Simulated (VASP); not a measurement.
# NiTe2: structure and properties in VASP, part 2 of 11

What structure and properties does PBEsol + U give NiTe2, and how near are they to the measured ones? The start is a cell from a database of measured crystal structures.

VASP 6.6.1, plane waves and PAW; the level of theory is named at each step.

Still holding for the runs below: The k-mesh is coarse for a metal. A U on the itinerant d states of such a compound is hard to justify; it moves the bands at the Fermi level.

So far. Step 2 (Magnetic order: ferromagnetic): The moments fall under 0.1 μB, and the mesh shows no gap.

The database entry behind the starting cell is an old determination (1938), so it need not match the best structure at ambient conditions.

### Step 3. Magnetic order: antiferromagnetic, q = (0, 0, 1/2)

This step: PBEsol, DFT+U (Ni d 5 eV), spin-polarised from an antiferromagnetic start; plane waves and PAW (Ni, Te) (VASP 6.6.1).

System of this step: NiTe2. Symmetry: P-3m1, No. 164, trigonal system. The conventional cell has a = 3.869 Å, b = 3.869 Å, c = 5.308 Å, α = 90.00°, β = 90.00°, γ = 120.00°. Nearest to Ni lie 6 Te at 2.60 Å. Te has 3 Ni at 2.60 Å nearest. Farther neighbours and most contacts between anions are not listed.

Next, a pattern with opposite moments, which needs a doubled cell; q is given in the reciprocal vectors of the primitive cell.

Input file INCAR:

```
SYSTEM = NiTe2
PREC = Accurate
ENCUT = 400
EDIFF = 1E-06
NELM = 100
ISMEAR = 0
SIGMA = 0.05
LREAL = .FALSE.
ALGO = Normal
GGA = PS
NBANDS = 31
ISPIN = 2
MAGMOM = 1 -1 0 0 0 0
LDAU = .TRUE.
LDAUTYPE = 2
LDAUL = 2 -1
LDAUU = 5 0
LDAUJ = 0 0
LDAUPRINT = 1
LASPH = .TRUE.
LMAXMIX = 4
LORBIT = 11
LWAVE = .FALSE.
LCHARG = .FALSE.
KPAR = 8
ISIF = 2
```

Input file POSCAR:

```
NiTe2
1.0
    3.8690000000      0.0000000000      0.0000000000
   -1.9345000000      3.3506522872      0.0000000000
    0.0000000000      0.0000000000     10.6160000000
Ni Te
2 4
Direct
    0.0000000000      0.0000000000      0.0000000000
    0.0000000000      0.0000000000      0.5000000000
    0.3333333333      0.6666666667      0.1250000000
    0.3333333333      0.6666666667      0.6250000000
    0.6666666667      0.3333333333      0.3750000000
    0.6666666667      0.3333333333      0.8750000000
```

Input file KPOINTS:

```
Automatic mesh
0
Gamma
7 7 2
0 0 0
```

PAW data sets: Ni and Te (PBE family, release 64).

The run is started by

```sh
> mpirun -np 8 vasp_std
```

What it wrote:

```text
[banner, memory and clock lines left out]
running    8 mpi-ranks, on    1 nodes
 distrk:  each k-point on    1 cores,    8 groups
 distr:  one band on    1 cores,    1 groups

 POSCAR found type information on POSCAR NiTe
 POSCAR found :  2 types and       6 ions
 [... a notice as in an earlier step ...]

 [... a notice as in an earlier step ...]

 LDA part: xc-table for (Slater+PW92), standard interpolation
 POSCAR, INCAR and KPOINTS ok, starting setup
 FFT: planning ... GRIDC
 FFT: planning ... GRID_SOFT
 FFT: planning ... GRID
 WAVECAR not read
 entering main loop
       N       E                     dE             d eps       ncg     rms          rms(c)
DAV:   1     0.253601755926E+03    0.25360E+03   -0.15098E+04  1984   0.108E+03
DAV:   2    -0.806010726505E+00   -0.25441E+03   -0.24411E+03  2110   0.261E+02
DAV:   3    -0.215398641677E+02   -0.20734E+02   -0.20154E+02  2375   0.897E+01
DAV:   4    -0.221233402159E+02   -0.58348E+00   -0.58210E+00  2392   0.148E+01
DAV:   5    -0.221412815771E+02   -0.17941E-01   -0.17940E-01  2656   0.276E+00    0.164E+01
DAV:   6    -0.228517543977E+02   -0.71047E+00   -0.87549E+00  2215   0.490E+01    0.123E+01
DAV:   7    -0.225022235103E+02    0.34953E+00   -0.86890E+00  2348   0.596E+01    0.976E+00
DAV:   8    -0.219474104893E+02    0.55481E+00   -0.28583E+00  2261   0.286E+01    0.232E+00
DAV:   9    -0.219947787337E+02   -0.47368E-01   -0.23277E-01  2562   0.471E+00    0.122E+00
DAV:  10    -0.220017735649E+02   -0.69948E-02   -0.27201E-02  2485   0.148E+00    0.700E-01
DAV:  11    -0.220042809493E+02   -0.25074E-02   -0.88586E-03  2819   0.755E-01    0.259E-01
DAV:  12    -0.220044799843E+02   -0.19903E-03   -0.25661E-03  2445   0.581E-01    0.147E-01
DAV:  13    -0.220043986378E+02    0.81347E-04   -0.45885E-04  2787   0.300E-01    0.554E-02
DAV:  14    -0.220044239758E+02   -0.25338E-04   -0.97120E-05  2582   0.869E-02    0.304E-02
DAV:  15    -0.220044271777E+02   -0.32020E-05   -0.17877E-05  2635   0.547E-02    0.103E-02
DAV:  16    -0.220044276398E+02   -0.46208E-06   -0.51727E-06  2148   0.176E-02
   1 F= -.22004428E+02 E0= -.22003503E+02  d E =-.184844E-02  mag=    -0.0000
```

Elapsed: 47 s, on 8 MPI ranks of Intel Xeon Platinum 8175M at 2.50GHz (Skylake/Cascade Lake), shared host; peak memory 2.4 GiB.

Parts of OUTCAR (step 3):

```text
  LATTYP: Found a hexagonal cell.
 ALAT       =     3.8690000000
 C/A-ratio  =     2.7438614629

The static configuration has the point symmetry D_3d.

 Found     16 irreducible k-points:

   k-points           NKPTS =     16   k-points in BZ     NKDIM =     16   number of bands    NBANDS=     31

   dimension x,y,z NGX =    28 NGY =   28 NGZ =   70
   dimension x,y,z NGXF=    56 NGYF=   56 NGZF=  140

   ENCUT  =  400.0 eV  29.40 Ry    5.42 a.u.   6.31  6.31 17.31*2*pi/ulx,y,z

   NELECT =      44.0000    total number of electrons

atom =   1  type =  1  l = 2

 onsite density matrix

spin component  1

  0.8740  0.0000 -0.0000  0.0805  0.0000
  0.0000  0.8240 -0.0000  0.0000  0.0805
 -0.0000 -0.0000  0.9302  0.0000 -0.0000
  0.0805  0.0000  0.0000  0.8240  0.0000
  0.0000  0.0805 -0.0000  0.0000  0.8740

spin component  2

  0.8741  0.0000 -0.0000  0.0802  0.0000
  0.0000  0.8243 -0.0000  0.0000  0.0802
 -0.0000 -0.0000  0.9301  0.0000 -0.0000
  0.0802  0.0000  0.0000  0.8243  0.0000
  0.0000  0.0802 -0.0000  0.0000  0.8741

 occupancies and eigenvectors

  o =  0.7647  v =  0.0000  0.8052 -0.0000  0.0000 -0.5930  0.0000  0.0000  0.0000  0.0000  0.0000      0.0000  0.0000  0.0000  0.0000  0.0000  0.0000  0.0000  0.0000  0.0000  0.0000
  o =  0.7647  v = -0.5930  0.0000 -0.0000  0.8052  0.0000  0.0000  0.0000  0.0000  0.0000  0.0000      0.0000  0.0000  0.0000  0.0000  0.0000  0.0000  0.0000  0.0000  0.0000  0.0000
  o =  0.7652  v =  0.0000  0.0000  0.0000  0.0000  0.0000  0.0000  0.8052 -0.0000  0.0000 -0.5930      0.0000  0.0000  0.0000  0.0000  0.0000  0.0000  0.0000  0.0000  0.0000  0.0000
  o =  0.7652  v =  0.0000  0.0000  0.0000  0.0000  0.0000 -0.5930  0.0000 -0.0000  0.8052  0.0000      0.0000  0.0000  0.0000  0.0000  0.0000  0.0000  0.0000  0.0000  0.0000  0.0000
  o =  0.9301  v =  0.0000  0.0000  0.0000  0.0000  0.0000  0.0000  0.0000  1.0000  0.0000  0.0000      0.0000  0.0000  0.0000  0.0000  0.0000  0.0000  0.0000  0.0000  0.0000  0.0000
  o =  0.9302  v =  0.0000  0.0000  1.0000  0.0000  0.0000  0.0000  0.0000  0.0000  0.0000  0.0000      0.0000  0.0000  0.0000  0.0000  0.0000  0.0000  0.0000  0.0000  0.0000  0.0000
  o =  0.9332  v =  0.0000  0.0000  0.0000  0.0000  0.0000  0.0000 -0.5930  0.0000  0.0000 -0.8052      0.0000  0.0000  0.0000  0.0000  0.0000  0.0000  0.0000  0.0000  0.0000  0.0000
  o =  0.9332  v =  0.0000  0.0000  0.0000  0.0000  0.0000 -0.8052  0.0000  0.0000 -0.5930 -0.0000      0.0000  0.0000  0.0000  0.0000  0.0000  0.0000  0.0000  0.0000  0.0000  0.0000
  o =  0.9332  v =  0.0000 -0.5930  0.0000  0.0000 -0.8052  0.0000  0.0000  0.0000  0.0000  0.0000      0.0000  0.0000  0.0000  0.0000  0.0000  0.0000  0.0000  0.0000  0.0000  0.0000
  o =  0.9332  v = -0.8052  0.0000  0.0000 -0.5930 -0.0000  0.0000  0.0000  0.0000  0.0000  0.0000      0.0000  0.0000  0.0000  0.0000  0.0000  0.0000  0.0000  0.0000  0.0000  0.0000

atom =   2  type =  1  l = 2

 onsite density matrix

spin component  1

spin component  2

 occupancies and eigenvectors

  o =  0.7647  v =  0.0000  0.0000  0.0000  0.0000  0.0000  0.0000  0.8052 -0.0000 -0.0000 -0.5930      0.0000  0.0000  0.0000  0.0000  0.0000  0.0000  0.0000  0.0000  0.0000  0.0000
  o =  0.7647  v =  0.0000  0.0000  0.0000  0.0000  0.0000  0.5930 -0.0000  0.0000 -0.8052  0.0000      0.0000  0.0000  0.0000  0.0000  0.0000  0.0000  0.0000  0.0000  0.0000  0.0000
  o =  0.7652  v =  0.0000 -0.8052  0.0000 -0.0000  0.5930  0.0000  0.0000  0.0000  0.0000  0.0000      0.0000  0.0000  0.0000  0.0000  0.0000  0.0000  0.0000  0.0000  0.0000  0.0000
  o =  0.7652  v = -0.5930  0.0000 -0.0000  0.8052  0.0000  0.0000  0.0000  0.0000  0.0000  0.0000      0.0000  0.0000  0.0000  0.0000  0.0000  0.0000  0.0000  0.0000  0.0000  0.0000
  o =  0.9301  v =  0.0000  0.0000  1.0000  0.0000  0.0000  0.0000  0.0000  0.0000  0.0000  0.0000      0.0000  0.0000  0.0000  0.0000  0.0000  0.0000  0.0000  0.0000  0.0000  0.0000
  o =  0.9302  v =  0.0000  0.0000  0.0000  0.0000  0.0000  0.0000  0.0000  1.0000  0.0000  0.0000      0.0000  0.0000  0.0000  0.0000  0.0000  0.0000  0.0000  0.0000  0.0000  0.0000
  o =  0.9332  v =  0.0000  0.5930 -0.0000 -0.0000  0.8052  0.0000  0.0000  0.0000  0.0000  0.0000      0.0000  0.0000  0.0000  0.0000  0.0000  0.0000  0.0000  0.0000  0.0000  0.0000
  o =  0.9332  v = -0.8052  0.0000  0.0000 -0.5930 -0.0000  0.0000  0.0000  0.0000  0.0000  0.0000      0.0000  0.0000  0.0000  0.0000  0.0000  0.0000  0.0000  0.0000  0.0000  0.0000
  o =  0.9332  v =  0.0000  0.0000  0.0000  0.0000  0.0000  0.0000 -0.5930  0.0000  0.0000 -0.8052      0.0000  0.0000  0.0000  0.0000  0.0000  0.0000  0.0000  0.0000  0.0000  0.0000
  o =  0.9332  v =  0.0000  0.0000  0.0000  0.0000  0.0000  0.8052  0.0000 -0.0000  0.5930  0.0000      0.0000  0.0000  0.0000  0.0000  0.0000  0.0000  0.0000  0.0000  0.0000  0.0000

 E-fermi :   7.6789

 spin component 1
 k-point     1 :       0.0000    0.0000    0.0000
  band No.  band energies     occupation
    ...
     15       5.2998      1.00000
     16       5.9832      1.00000
     17       6.6860      1.00000
     18       7.5751      0.99833
     19       7.5751      0.99833
     20       8.1443      0.00000
     21       8.1443      0.00000
     22       8.5879      0.00000
     23       8.5879      0.00000
     24       9.3270      0.00000
    ...

 k-point     2 :       0.1429    0.0000    0.0000
  band No.  band energies     occupation
    ...
     17       6.4615      1.00000
     18       6.4959      1.00000
     19       7.1836      1.00000
     20       7.3454      1.00000
     21       7.5842      0.99629
     22       8.1010      0.00000
     23       8.3531      0.00000
     24       8.8674      0.00000
     25       9.2741      0.00000
     26       9.7666      0.00000
    ...

 k-point     3 :       0.2857    0.0000    0.0000
  band No.  band energies     occupation
    ...
     18       6.0231      1.00000
     19       6.1207      1.00000
     20       6.7011      1.00000
     21       6.7970      1.00000
     22       7.3226      1.00000
     23       8.3025      0.00000
     24       8.3244      0.00000
     25       8.8094      0.00000
     26       9.6237      0.00000
     27      11.5290      0.00000
    ...

 k-point     4 :       0.4286    0.0000    0.0000
  band No.  band energies     occupation
    ...
     18       5.2417      1.00000
     19       5.2824      1.00000
     20       5.7803      1.00000
     21       6.0063      1.00000
     22       7.4126      1.00000
     23       7.7731      0.00386
     24       8.1069      0.00000
     25       8.7004      0.00000
     26       9.6877      0.00000
     27      11.0172      0.00000
    ...

  Total       -5.0618915     -5.0618915     -4.4690661      0.0000000      0.0000000     -0.0000000
  in kB      -58.9297254    -58.9297253    -52.0281471      0.0000000      0.0000000     -0.0000000
  external PRESSURE =     -56.6291993 kB  Pullay stress =       0.0000000 kB

  energy-cutoff  :      400.00
  volume of cell :      137.62
      direct lattice vectors                 reciprocal lattice vectors
     3.869000000  0.000000000  0.000000000     0.258464720  0.149224675  0.000000000
    -1.934500000  3.350652287  0.000000000     0.000000000  0.298449351  0.000000000
     0.000000000  0.000000000 10.616000000     0.000000000  0.000000000  0.094197438

 POSITION                                       TOTAL-FORCE (eV/Angst)
 -----------------------------------------------------------------------------------
      0.00000      0.00000      0.00000        -0.000000      0.000000     -0.000000
      0.00000      0.00000      5.30800        -0.000000      0.000000     -0.000000
     -0.00000      2.23377      1.32700         0.000000     -0.000000     -0.434566
     -0.00000      2.23377      6.63500         0.000000     -0.000000     -0.434566
      1.93450      1.11688      3.98100        -0.000000      0.000000      0.434566
      1.93450      1.11688      9.28900        -0.000000      0.000000      0.434566
 -----------------------------------------------------------------------------------
    total drift:                               -0.000000     -0.000000      0.000000

  FREE ENERGIE OF THE ION-ELECTRON SYSTEM (eV)
  ---------------------------------------------------
  free  energy   TOTEN  =       -22.0044276398 eV

  energy  without entropy=      -22.0025792040  energy(sigma->0) =      -22.00350342

 total charge
# of ion       s       p       d       tot
------------------------------------------
    1        0.410   0.457   8.621   9.487
    2        0.410   0.457   8.621   9.487
    3        1.405   1.837   0.055   3.297
    4        1.405   1.837   0.055   3.297
    5        1.405   1.837   0.055   3.297
    6        1.405   1.837   0.055   3.297
--------------------------------------------------
tot          6.440   8.261  17.463  32.164

 magnetization (x)
# of ion       s       p       d       tot
------------------------------------------
    1       -0.000  -0.000  -0.001  -0.001
    2        0.000   0.000   0.001   0.001
    3       -0.000   0.000  -0.000   0.000
    4        0.000  -0.000   0.000  -0.000
    5        0.000  -0.000   0.000  -0.000
    6       -0.000   0.000  -0.000   0.000
--------------------------------------------------
tot          0.000   0.000   0.000   0.000

[... 1 part as in an earlier step ...]

[... 6 further parts left out ...]
```

At this level the cell is under a tension of 5.7 GPa, so at these settings it is away from equilibrium.

This step gave:

```
SCF cycles              : 16
electrons               : 44
bands                   : 31
irreducible k-points    : 16
free energy (TOTEN)     : -22.00 eV
energy at zero smearing : -22.00 eV
pressure                : -5.663 GPa
```

Spin moment in the PAW sphere by atom:

| atom | spin moment in the PAW sphere (μB) |
| --- | --- |
| Ni1 | -0.0010 |
| Ni2 | 0.0010 |
| Te3 | 0.0000 |
| Te4 | 0.0000 |
| Te5 | 0.0000 |
| Te6 | 0.0000 |

Force by atom:

| atom | x (eV/Å) | y (eV/Å) | z (eV/Å) | size |
| --- | --- | --- | --- | --- |
| Ni1 | 0.000 | 0.000 | 0.000 | 0.000 |
| Ni2 | 0.000 | 0.000 | 0.000 | 0.000 |
| Te3 | 0.000 | 0.000 | -0.435 | 0.435 |
| Te4 | 0.000 | 0.000 | -0.435 | 0.435 |
| Te5 | 0.000 | 0.000 | 0.435 | 0.435 |
| Te6 | 0.000 | 0.000 | 0.435 | 0.435 |

The energy lies +0.0 meV an atom from the first pattern, a difference of sampling, since both runs hold the same state. The moments fall under 0.1 μB, and the mesh shows no gap.

(Continued in part 3 of 11.)

[Lines on the potential files, build, host, timing and source positions are cut from VASP's logs without a mark.]

[Logs are printed without paths, hosts, clocks, repeated set-up lines and the standing remarks that a program may print on its own settings, such as how far it seeks lower states.]

[Hosts, paths, dates, database ids (printed as entryN), source tags and the programs' standing remarks are cut or masked in the printed files.]

[A measured line is paired with the nearest computed mode of its activity, which favours agreement.]

[In band tables of VASP the shares of atoms and orbitals are scaled to a sum of 1 inside the atoms' spheres.]
